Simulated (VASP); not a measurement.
Consider the following.

```
CELL_PARAMETERS angstrom
      2.96147     0.00000     0.00000
      0.00000     2.96147     0.00000
      0.00000     0.00000     2.96147
ATOMIC_POSITIONS crystal
  Cr 0.00000 0.00000 0.00000
  Cr 0.50000 0.50000 0.50000
```
Starting moments (μB, in the order of the record's atoms Cr Cr): 2.7 -2.7.

The numbers are results of r2SCAN meta-GGA, VASP's PBE PAW potentials (set 64) (plane waves; VASP), not measurements. Settings: 480 eV cut-off, 12×12×12 Γ-centred mesh, first-order Methfessel-Paxton smearing of 0.10 eV, potentials Cr_pv.

Stress in GPa, positive for a compressed cell; the cube axes lie along x, y and z, and the ions stay on their sites.

```json
[
 {"strain": "none", "σxx": "-0.04", "σyy": "-0.04", "σzz": "-0.04"},
 {"strain": "εzz = -1.5 %", "σxx": "0.15", "σyy": "0.15", "σzz": "4.79"},
 {"strain": "εyy = +1.0 %, εzz = +1.0 %", "σxx": "-0.13", "σyy": "-2.82", "σzz": "-2.82"}
]
```

Task: Fit C11 and C12 to these rows, and predict the stress for εxx = -1.5 %, εyy = -1.5 %.

Result: Least squares on Δσ_i = −C11 ε_i − C12 (ε_j + ε_k) over all components shown gives C11 = 300 GPa and C12 = 3 GPa, and so σxx, σyy, σzz = 4.50, 4.50, 0.05 GPa. The run gave 5.11, 5.11, 0.34 GPa; the difference holds the non-linear terms and numerical noise. Non-linear terms are also as large as the fitted C12, so these rows show only that it is small in this state, not its value.

Left out are shears, moved atoms, failed runs and, from the fit, strains over 2.5 %.

The compound is Cr in the bcc, AFM order structure. The spin order is the one that the start imposed; others were not tried in this run. The unstrained cell keeps about 2.7 μB on each atom, far more than real chromium has, so these elastic constants belong to this high-moment r2SCAN state and not to the real metal.
